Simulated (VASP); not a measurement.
All values below come from PBE GGA with D3 dispersion (Becke-Johnson damping), VASP's PBE PAW potentials (set 64) (plane waves; VASP).

A VASP calculation is set up with these files.

### KPOINTS
```
Automatic mesh
0
Gamma
13 13 10
0 0 0
```

### POSCAR
```
CuAu
1
    2.9001900246     0.0000000000     0.0000000000
    0.0000000000     2.9001900246     0.0000000000
    0.0000000000     0.0000000000     3.6153497647
Cu Au
1 1
Direct
  0.0000000000   1.0000000000   0.0000000000
  0.5000000000   0.5000000000   0.5000000000
```

### INCAR
```
SYSTEM = CuAu
PREC = Accurate; ENCUT = 520; LREAL = .FALSE.
LASPH = .TRUE.
EDIFF = 1E-7; NELM = 100; ALGO = Normal
LMAXMIX = 6
ISMEAR = 1; SIGMA = 0.1
GGA = PE; IVDW = 12
IBRION = 2; NSW = 30; ISIF = 4
EDIFFG = -0.01
LWAVE = .FALSE.; LCHARG = .FALSE.
```

POTCAR, in this order: Cu Au (PBE.64 set). Program: vasp_std.

What VASP printed:

### OUTCAR
```
 ion  position               nearest neighbor table
   1  0.000  0.000  0.000-   2 2.73   2 2.73   2 2.73   2 2.73   2 2.73   2 2.73   2 2.73   2 2.73
  LATTYP: Found a simple tetragonal cell.
 ALAT       =     2.9001900246
 C/A-ratio  =     1.2465906489
 Subroutine PRICEL returns:
 Original cell was already a primitive cell.
 Subroutine GETGRP returns: Found 16 space group operations
The static configuration has the point symmetry D_4h.
The dynamic configuration has the point symmetry D_4h.
 Subroutine INISYM returns: Found 16 space group operations
 Subroutine IBZKPT returns following result:
 Found    168 irreducible k-points:

 Following reciprocal coordinates:
            Coordinates               Weight
  0.000000  0.000000  0.000000      1.000000
  0.076923  0.000000  0.000000      4.000000
  0.153846  0.000000  0.000000      4.000000
  0.230769  0.000000  0.000000      4.000000
  0.307692  0.000000  0.000000      4.000000
  0.384615  0.000000  0.000000      4.000000
  0.461538  0.000000  0.000000      4.000000
  0.076923  0.076923  0.000000      4.000000
  0.153846  0.076923  0.000000      8.000000
  0.230769  0.076923  0.000000      8.000000
  0.307692  0.076923  0.000000      8.000000
  0.384615  0.076923  0.000000      8.000000
  0.461538  0.076923  0.000000      8.000000
  0.153846  0.153846  0.000000      4.000000
  0.230769  0.153846  0.000000      8.000000
  0.307692  0.153846  0.000000      8.000000
  0.384615  0.153846  0.000000      8.000000
  0.461538  0.153846  0.000000      8.000000
  0.230769  0.230769  0.000000      4.000000
  0.307692  0.230769  0.000000      8.000000
  0.384615  0.230769  0.000000      8.000000
  0.461538  0.230769  0.000000      8.000000
  0.307692  0.307692  0.000000      4.000000
  0.384615  0.307692  0.000000      8.000000
...
```

File OSZICAR:
```
...
DAV:   9    -0.705743073268E+01    0.73650E-02   -0.39198E-02  7693   0.572E+00    0.247E-01
DAV:  10    -0.705640909510E+01    0.10216E-02   -0.80692E-03  7714   0.233E+00    0.944E-02
DAV:  11    -0.705640955966E+01   -0.46455E-06   -0.50520E-04  6520   0.742E-01    0.398E-02
DAV:  12    -0.705639283875E+01    0.16721E-04   -0.88057E-05  6068   0.310E-01    0.428E-03
DAV:  13    -0.705639251376E+01    0.32499E-06   -0.27840E-06  6787   0.207E-02    0.260E-03
DAV:  14    -0.705639247942E+01    0.34343E-07   -0.18176E-07  3489   0.107E-02
   1 F= -.82272787E+01 E0= -.82273926E+01  d E =-.822728E+01
       N       E                     dE             d eps       ncg     rms          rms(c)
DAV:   1    -0.705644736156E+01   -0.54848E-04   -0.23657E-03  5495   0.464E-01    0.438E-02
DAV:   2    -0.705641898991E+01    0.28372E-04   -0.35709E-05  7431   0.151E-01    0.258E-02
DAV:   3    -0.705640896066E+01    0.10029E-04   -0.40998E-05  6447   0.219E-01    0.180E-02
DAV:   4    -0.705640441526E+01    0.45454E-05   -0.20105E-05  6267   0.156E-01    0.339E-03
DAV:   5    -0.705640446176E+01   -0.46507E-07   -0.68033E-07  5390   0.826E-03
   2 F= -.82272950E+01 E0= -.82274033E+01  d E =-.163396E-04
       N       E                     dE             d eps       ncg     rms          rms(c)
DAV:   1    -0.705682613365E+01   -0.42172E-03   -0.21277E-02  5446   0.139E+00    0.132E-01
DAV:   2    -0.705656983461E+01    0.25630E-03   -0.32503E-04  7395   0.455E-01    0.776E-02
DAV:   3    -0.705648088692E+01    0.88948E-04   -0.37081E-04  6439   0.660E-01    0.544E-02
DAV:   4    -0.705643897854E+01    0.41908E-04   -0.18273E-04  6246   0.467E-01    0.102E-02
DAV:   5    -0.705643937387E+01   -0.39533E-06   -0.61518E-06  5401   0.251E-02    0.633E-03
DAV:   6    -0.705643937431E+01   -0.44110E-09   -0.55451E-07  6028   0.188E-02
   3 F= -.82273433E+01 E0= -.82274281E+01  d E =-.646173E-04
       N       E                     dE             d eps       ncg     rms          rms(c)
DAV:   1    -0.705804826187E+01   -0.16089E-02   -0.84913E-02  5446   0.278E+00    0.263E-01
DAV:   2    -0.705702703051E+01    0.10212E-02   -0.12836E-03  7364   0.896E-01    0.155E-01
DAV:   3    -0.705667482653E+01    0.35220E-03   -0.14603E-03  6375   0.131E+00    0.108E-01
DAV:   4    -0.705651015070E+01    0.16468E-03   -0.72335E-04  6226   0.926E-01    0.206E-02
DAV:   5    -0.705651160203E+01   -0.14513E-05   -0.23918E-05  5372   0.511E-02    0.126E-02
DAV:   6    -0.705651160213E+01   -0.10186E-09   -0.22624E-06  7417   0.374E-02    0.253E-03
DAV:   7    -0.705651155175E+01    0.50385E-07   -0.34724E-07  4095   0.205E-02
   4 F= -.82274412E+01 E0= -.82274462E+01  d E =-.162543E-03
       N       E                     dE             d eps       ncg     rms          rms(c)
DAV:   1    -0.706285039873E+01   -0.63388E-02   -0.33846E-01  5481   0.554E+00    0.523E-01
DAV:   2    -0.705880595383E+01    0.40444E-02   -0.51447E-03  7371   0.178E+00    0.308E-01
DAV:   3    -0.705745912605E+01    0.13468E-02   -0.58809E-03  6353   0.264E+00    0.219E-01
DAV:   4    -0.705678949051E+01    0.66964E-03   -0.29419E-03  6197   0.184E+00    0.428E-02
DAV:   5    -0.705679462886E+01   -0.51383E-05   -0.95249E-05  5589   0.109E-01    0.248E-02
DAV:   6    -0.705679456150E+01    0.67358E-07   -0.84776E-06  7357   0.716E-02    0.486E-03
DAV:   7    -0.705679441546E+01    0.14604E-06   -0.14058E-06  7113   0.392E-02    0.141E-03
DAV:   8    -0.705679442084E+01   -0.53774E-08   -0.33512E-08  2807   0.234E-03
   5 F= -.82277735E+01 E0= -.82275652E+01  d E =-.494790E-03
       N       E                     dE             d eps       ncg     rms          rms(c)
DAV:   1    -0.708254806510E+01   -0.25754E-01   -0.13445E+00  5481   0.110E+01    0.104E+00
DAV:   2    -0.706659617338E+01    0.15952E-01   -0.20658E-02  7357   0.351E+00    0.614E-01
DAV:   3    -0.706138071720E+01    0.52155E-02   -0.23392E-02  6296   0.524E+00    0.441E-01
DAV:   4    -0.705862301477E+01    0.27577E-02   -0.12172E-02  6168   0.365E+00    0.816E-02
DAV:   5    -0.705864833027E+01   -0.25316E-04   -0.38867E-04  5699   0.223E-01    0.494E-02
DAV:   6    -0.705864860823E+01   -0.27796E-06   -0.39431E-05  7437   0.155E-01    0.102E-02
DAV:   7    -0.705864732402E+01    0.12842E-05   -0.76665E-06  7466   0.886E-02    0.264E-03
DAV:   8    -0.705864734190E+01   -0.17881E-07   -0.18327E-07  4001   0.540E-03
   6 F= -.82297125E+01 E0= -.82295922E+01  d E =-.243377E-02
       N       E                     dE             d eps       ncg     rms          rms(c)
DAV:   1    -0.716259357462E+01   -0.10395E+00   -0.53144E+00  5488   0.219E+01    0.210E+00
DAV:   2    -0.709495908611E+01    0.67634E-01   -0.91825E-02  7426   0.742E+00    0.125E+00
DAV:   3    -0.707221993948E+01    0.22739E-01   -0.95953E-02  6294   0.106E+01    0.901E-01
DAV:   4    -0.706015935331E+01    0.12061E-01   -0.54075E-02  6256   0.740E+00    0.158E-01
DAV:   5    -0.706025638521E+01   -0.97032E-04   -0.17303E-03  7228   0.592E-01    0.104E-01
DAV:   6    -0.706025769649E+01   -0.13113E-05   -0.16065E-04  7270   0.283E-01    0.207E-02
DAV:   7    -0.706024999407E+01    0.77024E-05   -0.37152E-05  7494   0.181E-01    0.619E-03
DAV:   8    -0.706025009080E+01   -0.96723E-07   -0.90349E-07  5680   0.103E-02
   7 F= -.82314255E+01 E0= -.82315695E+01  d E =-.414679E-02
       N       E                     dE             d eps       ncg     rms          rms(c)
DAV:   1    -0.706634833861E+01   -0.60983E-02   -0.30891E-01  5474   0.533E+00    0.504E-01
DAV:   2    -0.706257778522E+01    0.37706E-02   -0.59370E-03  7392   0.212E+00    0.306E-01
DAV:   3    -0.706135712212E+01    0.12207E-02   -0.64468E-03  6154   0.267E+00    0.228E-01
DAV:   4    -0.706054091640E+01    0.81621E-03   -0.31573E-03  6354   0.189E+00    0.368E-02
DAV:   5    -0.706054967055E+01   -0.87542E-05   -0.11540E-04  5250   0.110E-01    0.249E-02
DAV:   6    -0.706054971866E+01   -0.48110E-07   -0.10061E-05  7423   0.797E-02    0.590E-03
DAV:   7    -0.706054920139E+01    0.51727E-06   -0.25827E-06  6873   0.528E-02    0.131E-03
DAV:   8    -0.706054920941E+01   -0.80208E-08   -0.53822E-08  2857   0.268E-03
   8 F= -.82317053E+01 E0= -.82317610E+01  d E =-.442664E-02
       N       E                     dE             d eps       ncg     rms          rms(c)
DAV:   1    -0.706481909112E+01   -0.42699E-02   -0.22368E-01  5453   0.454E+00    0.430E-01
DAV:   2    -0.706206050943E+01    0.27586E-02   -0.41881E-03  7306   0.176E+00    0.261E-01
DAV:   3    -0.706115337886E+01    0.90713E-03   -0.46492E-03  6168   0.227E+00    0.194E-01
DAV:   4    -0.706056694512E+01    0.58643E-03   -0.23068E-03  6376   0.161E+00    0.317E-02
DAV:   5    -0.706057324153E+01   -0.62964E-05   -0.83282E-05  5264   0.931E-02    0.215E-02
DAV:   6    -0.706057329496E+01   -0.53438E-07   -0.75537E-06  7449   0.693E-02    0.510E-03
DAV:   7    -0.706057290490E+01    0.39006E-06   -0.19065E-06  6848   0.452E-02    0.114E-03
DAV:   8    -0.706057291077E+01   -0.58681E-08   -0.40152E-08  2737   0.231E-03
   9 F= -.82317088E+01 E0= -.82317066E+01  d E =-.443012E-02
       N       E                     dE             d eps       ncg     rms          rms(c)
DAV:   1    -0.706192604767E+01   -0.13531E-02   -0.68778E-02  5481   0.251E+00    0.239E-01
DAV:   2    -0.706106366291E+01    0.86238E-03   -0.12573E-03  7357   0.941E-01    0.144E-01
DAV:   3    -0.706077681673E+01    0.28685E-03   -0.13809E-03  6211   0.125E+00    0.107E-01
DAV:   4    -0.706060317698E+01    0.17364E-03   -0.71512E-04  6325   0.882E-01    0.176E-02
DAV:   5    -0.706060499852E+01   -0.18215E-05   -0.24611E-05  5459   0.547E-02    0.119E-02
DAV:   6    -0.706060506991E+01   -0.71389E-07   -0.23607E-06  7459   0.380E-02    0.272E-03
DAV:   7    -0.706060497590E+01    0.94016E-07   -0.56072E-07  5397   0.246E-02
  10 F= -.82317521E+01 E0= -.82317910E+01  d E =-.447340E-02
```

OUTCAR:
```
------------------------ aborting loop because EDIFF is reached ----------------------------------------
 Edisp (eV)   -1.17115
  FORCE on cell =-STRESS in cart. coord.  units (eV):
  Direction    XX          YY          ZZ          XY          YZ          ZX
  --------------------------------------------------------------------------------------
  Total      -1.55629    -1.55629    -1.56411     0.00000     0.00000     0.00000
  in kB     -81.99703   -81.99703   -82.40887     0.00000     0.00000     0.00000
  external pressure =      -82.13 kB  Pullay stress =        0.00 kB
  volume of cell :       30.41
      direct lattice vectors                 reciprocal lattice vectors
     2.842930141  0.000000000 -0.000000000     0.351749762  0.000000000  0.000000000
     0.000000000  2.842930141 -0.000000000     0.000000000  0.351749762  0.000000000
    -0.000000000 -0.000000000  3.762450995     0.000000000  0.000000000  0.265784193
 POSITION                                       TOTAL-FORCE (eV/Angst)
 -----------------------------------------------------------------------------------
      0.00000      0.00000      0.00000        -0.000000      0.000000      0.000000
      1.42147      1.42147      1.88123         0.000000     -0.000000      0.000000
 -----------------------------------------------------------------------------------
    total drift:                                0.000000      0.000000     -0.000000
  FREE ENERGIE OF THE ION-ELECTRON SYSTEM (eV)
  ---------------------------------------------------
  free  energy   TOTEN  =        -8.2317521020 eV

  energy  without entropy=       -8.2318687718  energy(sigma->0) =       -8.23179099

 reached required accuracy - stopping structural energy minimisation
```
(Selected blocks of OUTCAR.)

CONTCAR:
```
CuAu
   1.00000000000000
     2.8429301413270873    0.0000000000000000   -0.0000000000000003
     0.0000000000000000    2.8429301413270873   -0.0000000000000006
    -0.0000000000000004   -0.0000000000000015    3.7624509949504006
  Cu              Au
     1     1
Direct
     0.0000000000000000    0.0000000000000000    0.0000000000000000
     0.5000000000000000    0.5000000000000000    0.5000000000000000
```

### OUTCAR
```
 val. band max:        8.1418312684   @ k =   0.4615   0.1538   0.4000

 cond. band min:       8.2121417230   @ k =   0.4615   0.3846   0.1000


 Fermi energy:         8.1908053824

 k-point     1 :       0.0000    0.0000    0.0000
  band No.  band energies     occupation
      1      -1.2698      2.00000
      2       1.8026      2.00000
      3       1.9700      2.00000
      4       4.2199      2.00000
      5       4.2199      2.00000
      6       5.2133      2.00000
      7       5.4058      2.00000
      8       6.0420      2.00000
      9       6.4668      2.00000
     10       6.6700      2.00000
     11       6.6700      2.00000
     12      10.1325     -0.00000
     13      15.5709      0.00000
     14      18.0695      0.00000
     15      18.0695      0.00000

 k-point     2 :       0.0769    0.0000    0.0000
  band No.  band energies     occupation
      1      -1.1356      2.00000
      2       1.8697      2.00000
      3       2.0443      2.00000
      4       4.1369      2.00000
      5       4.2495      2.00000
      6       5.1546      2.00000
      7       5.4272      2.00000
      8       6.0380      2.00000
      9       6.4158      2.00000
     10       6.4770      2.00000
     11       6.6443      2.00000
     12      10.5090      0.00000
     13      15.4457      0.00000
     14      17.2905      0.00000
     15      18.2940      0.00000

 k-point     3 :       0.1538    0.0000    0.0000
  band No.  band energies     occupation
      1      -0.7477      2.00000
      2       2.0171      2.00000
      3       2.3052      2.00000
      4       3.9020      2.00000
      5       4.3352      2.00000
      6       4.9887      2.00000
      7       5.4739      2.00000
      8       6.0408      2.00000
      9       6.0948      2.00000
     10       6.2885      2.00000
     11       6.5695      2.00000
     12      11.4353      0.00000
     13      14.5931      0.00000
     14      16.3320      0.00000
     15      18.9365      0.00000
...
```

Unless said otherwise, spin-orbit coupling is left out, though it shifts the bands of the heavy elements here.

The compound is CuAu in the L1_0 structure. It is a metal: the "val. band max" and "cond. band min" printed are only the levels on this k-mesh just below and above the Fermi energy, not the edges of a gap. This cell is one point of a volume scan, at 1.06 of the reference volume. Symmetry was kept, so distortions that lower it aren't found.
